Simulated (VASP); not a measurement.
A convergence study with VASP on Sn (diamond): one setting is varied, all else stays as given below, so the limit is that of these other settings. The cell's lengths are 1 % over those of the tabulated start and one atom is moved, so it is off equilibrium.

```yaml
crystal:
  lattice:
    - [0.00000, 3.27694, 3.27694]
    - [3.27694, 0.00000, 3.27694]
    - [3.27694, 3.27694, 0.00000]
  atoms:
    - { symbol: Sn, position: [0.00000, 0.00000, 0.00000] }
    - { symbol: Sn, position: [0.24075, 0.25925, 0.25925] }
```

The numbers are results of PBEsol GGA, VASP's PBE PAW potentials (set 64) (plane waves; VASP), not measurements. The tightest run used: 1000 eV cut-off, 8×8×8 Γ-centred mesh, Gaussian smearing of 0.050 eV, potentials Sn_d.

```tsv
setting	E (eV/atom)	pressure (GPa)	largest force (eV/Å)	plane waves
ENCUT = 150	-0.3673	-187.72	0.341	304
ENCUT = 200	-4.1114	-14.74	0.405	464
ENCUT = 250	-4.2221	-0.35	0.392	648
ENCUT = 300	-4.2216	-0.54	0.391	869
ENCUT = 350	-4.2205	-0.51	0.391	1058
```

Question: These are the cheaper rows. Estimate the results at ENCUT = 1000, and how far the last row shown lies from them.

Answer: 
```tsv
quantity	tightest run	last row shown is off by
E (eV/atom)	-4.2219	0.0015
pressure (GPa)	-0.18	-0.33
largest force (eV/Å)	0.391	0.000
```

Left out are rungs that failed or repeat a setting and relaxations that didn't move; long series are thinned to 24 rows.

The compound is Sn in the diamond structure, grey tin, stable below 13 °C. The cell was not relaxed at this level, it is distorted from the ideal structure.
